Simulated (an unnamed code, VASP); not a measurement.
## TePdO: VASP beside the unnamed code

```
CELL_PARAMETERS angstrom
3.58300 0.00000 0.00000
-1.79150 3.10297 0.00000
0.00000 0.00000 29.60273
ATOMIC_POSITIONS crystal
Pd 0.00000 0.00000 0.31095
O 0.33333 0.66667 0.33939
Te 0.66667 0.33333 0.26174
```

Alike in both runs: task single point; functional PBE; k mesh 6 × 6 × 1; no spin polarisation.

|  | VASP | unnamed code |
| --- | --- | --- |
| version | VASP 6.6.1 | unnamed code |
| potentials or method | VASP PAW PBE potentials, release 64 (Pd, O, Te) | plane waves |
| plane-wave cutoff (eV) | 520 | 420 |
| occupations | methfessel-paxton of order 1, width 0.05 eV | cold, width 0.05 eV |
| valence electrons in the cell | 22 | 40 |

VASP gave:

```
rms of the force components (eV/Å) : 0.194
```

**Question.** Estimate the unnamed code's values.

**Answer.** rms of the force components (eV/Å): 0.207.

Atom by atom the forces differ by 0.013 eV/Å (rms over components). The two sets of potentials don't hold the same shells in valence.

Spin-orbit coupling is left out, which matters for the levels of Te.

How long it took:

|  | VASP | unnamed code |
| --- | --- | --- |
| wall time | not given | 3.6 s |
| run on | 1 core | 4 threads |
| processor | Intel Xeon Platinum 8259CL (Skylake/Cascade Lake) | Arm Neoverse N1 |
| launch command | `mpirun -np 1 vasp_std > vasp.out` | `dft run input.yaml --threads 4 --pin off --max-ram 4608MiB --backend cpu --events-out ev --progress --plain --runs-dir out` |

Each run was timed once on a host shared with other jobs, which can slow it. A time includes anything else that the run computed. The unnamed code was a development build. These times show the scale of the cost.
